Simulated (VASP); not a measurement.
# Ga₄Cu₄Se₇: nudged elastic band

Ga₄Cu₄Se₇, defect, 15 atoms in the cell. PBE, nudged elastic band; PAW potentials Se, Ga_d, Cu (PBE set).

Path: a Se atom hops into a neighbouring Se vacancy; Moving images: 3; Length of the hop (Å): 3.933.

## Input

INCAR.step1:
```
SYSTEM = Ga4Cu4Se7
PREC = Normal
ENCUT = 300
EDIFF = 1E-6
ISMEAR = 0
SIGMA = 0.05
LREAL = .FALSE.
LASPH = .TRUE.
NELM = 100
ALGO = Normal
LWAVE = .FALSE.
LCHARG = .FALSE.
ISYM = 0
IBRION = 2
NSW = 100
ISIF = 2
EDIFFG = -0.02
POTIM = 0.5
KPAR = 6
```

INCAR.step3, as INCAR.step1 but for:
```
- IBRION = 2
- ISIF = 2
- EDIFFG = -0.02
- POTIM = 0.5
- KPAR = 6
+ IBRION = 1
+ POTIM = 0.3
+ EDIFFG = -0.05
+ SPRING = -5
+ IMAGES = 3
+ KPAR = 2
```

KPOINTS:
```
k-points
0
Gamma
  3 3 2
```

00/POSCAR:
```
Ga4Cu4Se7
1.0
   -2.8095500000      2.8095500000      5.5130000000
    2.8095500000     -2.8095500000      5.5130000000
    5.6191000000      5.6191000000    -11.0260000000
Se Ga Cu
7 4 4
Direct
    0.1213684393      0.6214442211      0.4981789133
    0.9233575907      0.8537544354      0.2543153880
    0.8662839414      0.8803255803      0.7459144396
    0.6426710064      0.1194980670      0.5015551175
    0.6254776716      0.1334301958      0.0093458989
    0.3933423877      0.3553532431      0.2458150512
    0.3756644628      0.4059367333      0.7818806042
    0.2844690559      0.7105653359      0.2113109690
    0.2559210475      0.7507729277      0.7535220813
    0.4819914481      0.5552265428      0.0496901169
    0.4945821357      0.4903659226      0.4943798498
    0.7750320726      0.2186007954      0.2544268233
    0.6286573673      0.1806730297      0.6893797487
    0.9676433289      0.0861040346      0.9992222624
    0.0379180441      0.0129489355      0.5107527357
```

01/POSCAR:
```
Ga4Cu4Se7
1.0
   -2.8095500000      2.8095500000      5.5130000000
    2.8095500000     -2.8095500000      5.5130000000
    5.6191000000      5.6191000000    -11.0260000000
Se Ga Cu
7 4 4
Direct
    0.1192168526      0.6331061732      0.5067057201
    0.9066397450      0.7946764497      0.1604199028
    0.8648158309      0.8829574217      0.7529312558
    0.6178322903      0.1232271507      0.5001194269
    0.6232351741      0.1357001683      0.0104253515
    0.3799020298      0.3550772420      0.2505744386
    0.3686458352      0.3959407767      0.7729197500
    0.3188287928      0.6943881092      0.2275926346
    0.2472727002      0.7559425438      0.7576720378
    0.5170275634      0.5582477421      0.0537762564
    0.4916526075      0.4982647354      0.5013562538
    0.7551422103      0.2622339305      0.2604132362
    0.6665681987      0.2068215522      0.7127268888
    0.9760716998      0.0498248169      1.0026764887
    0.0215284693      0.0285911878      0.5293803580
```

02/POSCAR:
```
Ga4Cu4Se7
1.0
   -2.8095500000      2.8095500000      5.5130000000
    2.8095500000     -2.8095500000      5.5130000000
    5.6191000000      5.6191000000    -11.0260000000
Se Ga Cu
7 4 4
Direct
    0.1167350118      0.6383740028      0.5106376489
    0.9322603039      0.7349818293      0.0748825145
    0.8617924790      0.8836951881      0.7565712106
    0.6044445710      0.1314104558      0.5018892770
    0.6186469252      0.1442886354      0.0121519654
    0.3737293818      0.3424778739      0.2518507486
    0.3596942040      0.3862012163      0.7652536197
    0.3077696494      0.7152536598      0.2716943832
    0.2393675302      0.7597770754      0.7595892353
    0.5441126078      0.5633428600      0.0556954736
    0.4901376276      0.5027371893      0.5065564619
    0.7438630288      0.2842318728      0.2615325244
    0.6941489374      0.2190627154      0.7248618975
    0.9806410054      0.0313393916      1.0031765599
    0.0070367366      0.0378260341      0.5433464796
```

03/POSCAR:
```
Ga4Cu4Se7
1.0
   -2.8095500000      2.8095500000      5.5130000000
    2.8095500000     -2.8095500000      5.5130000000
    5.6191000000      5.6191000000    -11.0260000000
Se Ga Cu
7 4 4
Direct
    0.1132570137      0.6435812343      0.5140676829
    1.0418627238      0.6715055468      0.0360190611
    0.8601099863      0.8848333781      0.7595848296
    0.5808988025      0.1190455775      0.4931146488
    0.6284632022      0.1344125098      0.0158658237
    0.3626284851      0.3629276233      0.2546497723
    0.3734454474      0.3904863556      0.7704682025
    0.2014808579      0.7353668953      0.2670043852
    0.2432634387      0.7621923384      0.7655523842
    0.5596441576      0.5591372356      0.0554912786
    0.4877727137      0.5045873110      0.5089140954
    0.7285488163      0.3096188808      0.2637056123
    0.7098241589      0.2271626897      0.7321937620
    0.9854751110      0.0191794918      1.0058598764
   -0.0022949151      0.0509629323      0.5571985848
```

04/POSCAR:
```
Ga4Cu4Se7
1.0
   -2.8095500000      2.8095500000      5.5130000000
    2.8095500000     -2.8095500000      5.5130000000
    5.6191000000      5.6191000000    -11.0260000000
Se Ga Cu
7 4 4
Direct
    0.1075501199      0.6548634171      0.5206157314
    1.1481555234      0.6117655190      0.0124104885
    0.8586763335      0.8913140205      0.7686027297
    0.5458659318      0.1096137639      0.4851039865
    0.6340804506      0.1309334548      0.0203864730
    0.3398989110      0.3812881945      0.2568854876
    0.3736273435      0.3828122741      0.7653710370
    0.1152331094      0.7228928890      0.2168965828
    0.2393179335      0.7676407779      0.7722319057
    0.5947622211      0.5562339129      0.0559869320
    0.4818170414      0.5103892132      0.5127366501
    0.7028706798      0.3534214368      0.2672352786
    0.7502106189      0.2575971049      0.7560451572
    0.9989923592     -0.0237495606      1.0125120926
   -0.0166785769      0.0679835822      0.5766694675
```

POSCAR.step1:
```
Ga4Cu4Se7
1.0
   -2.8095500000      2.8095500000      5.5130000000
    2.8095500000     -2.8095500000      5.5130000000
    5.6191000000      5.6191000000    -11.0260000000
Se Ga Cu
7 4 4
Direct
    0.1256200000      0.6250000000      0.5003100000
    0.8750000000      0.8743800000      0.2496900000
    0.8750000000      0.8743800000      0.7496900000
    0.6243800000      0.1250000000      0.4996900000
    0.6243800000      0.1250000000      0.9996900000
    0.3750000000      0.3756200000      0.2503100000
    0.3750000000      0.3756200000      0.7503100000
    0.2500000000      0.7500000000      0.2500000000
    0.2500000000      0.7500000000      0.7500000000
    0.5000000000      0.5000000000      0.0000000000
    0.5000000000      0.5000000000      0.5000000000
    0.7500000000      0.2500000000      0.2500000000
    0.7500000000      0.2500000000      0.7500000000
    0.0000000000      0.0000000000      0.0000000000
    0.0000000000      0.0000000000      0.5000000000
```

POSCAR.step2:
```
Ga4Cu4Se7
1.0
   -2.8095500000      2.8095500000      5.5130000000
    2.8095500000     -2.8095500000      5.5130000000
    5.6191000000      5.6191000000    -11.0260000000
Se Ga Cu
7 4 4
Direct
    0.1256200000      0.6250000000      0.5003100000
    1.1256200000      0.6250000000      0.0003100000
    0.8750000000      0.8743800000      0.7496900000
    0.6243800000      0.1250000000      0.4996900000
    0.6243800000      0.1250000000      0.9996900000
    0.3750000000      0.3756200000      0.2503100000
    0.3750000000      0.3756200000      0.7503100000
    0.2500000000      0.7500000000      0.2500000000
    0.2500000000      0.7500000000      0.7500000000
    0.5000000000      0.5000000000      0.0000000000
    0.5000000000      0.5000000000      0.5000000000
    0.7500000000      0.2500000000      0.2500000000
    0.7500000000      0.2500000000      0.7500000000
    0.0000000000      0.0000000000      0.0000000000
    0.0000000000      0.0000000000      0.5000000000
```

Commands (each step's output is kept before the next begins):
```
cat potpaw_PBE.64/Se/POTCAR potpaw_PBE.64/Ga_d/POTCAR potpaw_PBE.64/Cu/POTCAR > POTCAR
cp INCAR.step1 INCAR
cp POSCAR.step1 POSCAR
mpirun -np 6 vasp_std > vasp.out
cp POSCAR.step2 POSCAR
mpirun -np 6 vasp_std > vasp.out
# 00 and 04 hold the relaxed ends, the second shifted as a whole so that the mean position stays; the images between are interpolated (pair-distance (IDPP))
cp INCAR.step3 INCAR
mpirun -np 6 vasp_std > vasp.out
```

## Result

- Barrier (eV): 1.079
- Barrier of the reverse step (eV): 1.088
- Energy of the second end over the first (eV): -0.009
- Top of the path (share of its length): 0.32
- Length of the path (Å): 7.13
- Steps of the band: 47
- Ionic steps, all stages: 112
- Electronic steps, all stages: 1847

Energy along the relaxed band:

| Image | Distance along the path (Å) | Energy above the first end (eV) | Slope along the path (eV/Å) | Largest force across the path (eV/Å) |
|---|---|---|---|---|
| 0 | 0.000 | 0.000 | relaxed end |  |
| 1 | 1.786 | 1.031 | 0.213 | 0.010 |
| 2 | 3.570 | 0.918 | -0.140 | 0.021 |
| 3 | 5.348 | 0.402 | -0.176 | 0.039 |
| 4 | 7.135 | -0.009 | relaxed end |  |

The cell is Se2GaCu (16 atoms) with one Se atom missing.

No image sits on the top: the highest one reads 1.031 eV, and the cubic through energies and slopes puts the barrier at 1.079 eV.

The two ends have the same energy within 0.01 eV.

Limits: the cell holds 15 atoms, so the vacancy or interstitial meets its own images and the barrier isn't that of a lone defect.

VASP 6.6.1 took 4420 s on 6 cores (Intel Xeon Platinum 8259CL @ 2.50GHz (Skylake/Cascade Lake)), a shared host.
